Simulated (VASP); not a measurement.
These are PBE GGA, VASP's PBE PAW potentials (set 64) (plane waves; VASP) values and carry that method's errors.

VASP ran on this input.

**KPOINTS**
```
Automatic mesh
0
G
10 10 10
0 0 0
```

**POSCAR**
```
K
1
   -2.6466000000     2.6400000000     2.6466000000
    2.6334000000    -2.6400000000     2.6334000000
    2.6466000000     2.6400000000    -2.6466000000
K
1
Direct
  0.0000000000   0.0000000000   0.0000000000
```

**INCAR**
```
# general
SYSTEM = K
PREC   = Accurate
ENCUT  = 480   # plane-wave cut-off (eV)
LREAL  = .FALSE.   # projection in real space or not
LASPH  = .TRUE.   # aspherical one-centre terms

# electronic loop
EDIFF  = 1E-7
NELM   = 100
ALGO   = Normal   # blocked Davidson

# smearing
ISMEAR = 1
SIGMA  = 0.1   # width (eV)

# functional
GGA    = PE   # PBE

# ions
ISIF   = 2

# output
LWAVE  = .FALSE.
LCHARG = .FALSE.
```

POTCAR, in this order: K_sv (PBE.64 set). Program: vasp_std.

What VASP printed:

### OSZICAR
```
       N       E                     dE             d eps       ncg     rms          rms(c)
DAV:   1     0.448584242193E+02    0.44858E+02   -0.35443E+03  2736   0.810E+02
DAV:   2     0.307384645613E+00   -0.44551E+02   -0.44172E+02  2768   0.210E+02
DAV:   3    -0.101604492250E+01   -0.13234E+01   -0.13195E+01  4416   0.337E+01
DAV:   4    -0.104311061778E+01   -0.27066E-01   -0.26767E-01  4104   0.381E+00
DAV:   5    -0.104343407223E+01   -0.32345E-03   -0.32343E-03  4624   0.275E-01    0.201E+00
DAV:   6    -0.104355796903E+01   -0.12390E-03   -0.13845E-03  4544   0.280E-01    0.124E+00
DAV:   7    -0.104394482903E+01   -0.38686E-03   -0.29005E-03  4240   0.402E-01    0.534E-02
DAV:   8    -0.104400447199E+01   -0.59643E-04   -0.13006E-04  4224   0.155E-01    0.184E-02
DAV:   9    -0.104401829204E+01   -0.13820E-04   -0.12938E-05  4304   0.316E-02    0.711E-03
DAV:  10    -0.104401733597E+01    0.95607E-06   -0.25668E-06  4504   0.150E-02    0.129E-03
DAV:  11    -0.104401731990E+01    0.16066E-07   -0.43682E-08  3632   0.244E-03
   1 F= -.10440173E+01 E0= -.10436733E+01  d E =-.103205E-02
```

### OUTCAR
```
------------------------ aborting loop because EDIFF is reached ----------------------------------------
  FORCE on cell =-STRESS in cart. coord.  units (eV):
  Direction    XX          YY          ZZ          XY          YZ          ZX
  --------------------------------------------------------------------------------------
  Total       -0.0000561      0.0000556     -0.0000561      0.0000000      0.0000000      0.0044754
  in kB       -0.0012223      0.0012107     -0.0012223      0.0000000      0.0000000      0.0974252
  external PRESSURE =      -0.0004113 kB  Pullay stress =       0.0000000 kB
  volume of cell :       73.60
      direct lattice vectors                 reciprocal lattice vectors
    -2.646600000  2.640000000  2.646600000     0.000473488  0.189393939  0.189395123
     2.633400000 -2.640000000  2.633400000     0.189868611  0.000000000  0.189868611
     2.646600000  2.640000000 -2.646600000     0.189395123  0.189393939  0.000473488
 POSITION                                       TOTAL-FORCE (eV/Angst)
 -----------------------------------------------------------------------------------
      0.00000      0.00000      0.00000        -0.000000      0.000000     -0.000000
 -----------------------------------------------------------------------------------
    total drift:                               -0.000000      0.000000      0.000000
  FREE ENERGIE OF THE ION-ELECTRON SYSTEM (eV)
  ---------------------------------------------------
  free  energy   TOTEN  =        -1.0440173199 eV

  energy  without entropy=       -1.0429852733  energy(sigma->0) =       -1.04367330
```
(Selected blocks of OUTCAR.)

### OUTCAR
```
 val. band max:       -0.1249343429   @ k =   0.3000   0.2000   0.0000

 cond. band min:      -0.1224225480   @ k =   0.2000   0.3000   0.0000


 Fermi energy:        -0.1241082832

 k-point     1 :       0.0000    0.0000    0.0000
  band No.  band energies     occupation
      1     -32.2539      2.00000
      2     -15.7032      2.00000
      3     -15.7032      2.00000
      4     -15.7031      2.00000
      5      -2.2767      2.00000
      6       4.1613      0.00000
      7       4.1717      0.00000
      8       4.1831      0.00000

 k-point     2 :       0.1000    0.0000    0.0000
  band No.  band energies     occupation
      1     -32.2535      2.00000
      2     -15.7097      2.00000
      3     -15.7054      2.00000
      4     -15.7032      2.00000
      5      -2.1526      2.00000
      6       3.9724      0.00000
      7       4.0137      0.00000
      8       4.2709      0.00000

 k-point     3 :       0.2000    0.0000    0.0000
  band No.  band energies     occupation
      1     -32.2525      2.00000
      2     -15.7267      2.00000
      3     -15.7111      2.00000
      4     -15.7031      2.00000
      5      -1.7880      2.00000
      6       3.2624      0.00000
      7       3.6739      0.00000
      8       4.5627      0.00000

 k-point     4 :       0.3000    0.0000   -0.0000
  band No.  band energies     occupation
      1     -32.2512      2.00000
      2     -15.7475      2.00000
      3     -15.7181      2.00000
      4     -15.7031      2.00000
      5      -1.2066      2.00000
      6       2.3489      0.00000
      7       3.3441      0.00000
      8       4.9620      0.00000

 k-point     5 :       0.4000    0.0000    0.0000
  band No.  band energies     occupation
      1     -32.2502      2.00000
      2     -15.7642      2.00000
      3     -15.7238      2.00000
      4     -15.7031      2.00000
      5      -0.4488      2.00004
      6       1.4009     -0.00000
      7       3.1213      0.00000
...
```

The compound is K in the bcc structure. This cell was strained or had an atom moved on purpose.
